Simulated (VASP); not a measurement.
Input:

```xyz
3
Lattice="0.0000 2.7050 2.7050 2.7050 0.0000 2.7050 2.7050 2.7050 0.0000" Properties=species:S:1:pos:R:3 pbc="T T T"
Si     1.4725     1.4025     1.3525
Si     4.0575     4.0575     4.0575
Ni     0.0000     0.0000     0.0000
```

The numbers are results of PBE GGA, VASP's PBE PAW potentials (set 64) (plane waves; VASP 6.6.1), not measurements. Settings: 400 eV cut-off, 7×7×7 Γ-centred mesh, first-order Methfessel-Paxton smearing of 0.10 eV, potentials Si Ni.

The ions are relaxed. Which structure does the run end with?

```xyz
3
Lattice="0.0000 2.7050 2.7050 2.7050 0.0000 2.7050 2.7050 2.7050 0.0000" Properties=species:S:1:pos:R:3 pbc="T T T"
Si     1.3921     1.3690     1.3527
Si     4.0978     4.0743     4.0572
Ni     0.0401     2.7217     2.7052
```
Space group Fm-3m (225), at a tolerance of 0.03 Å.

How much energy does the relaxation gain?

The energy (σ→0) changes by -23.4 meV/atom, in 8 ionic steps.

The compound is NiSi2 in the fluorite structure. In the starting cell atoms are displaced from their ideal sites. This run relaxes the ions in a fixed cell. The run is not spin-polarised, so no magnetic state was tried.
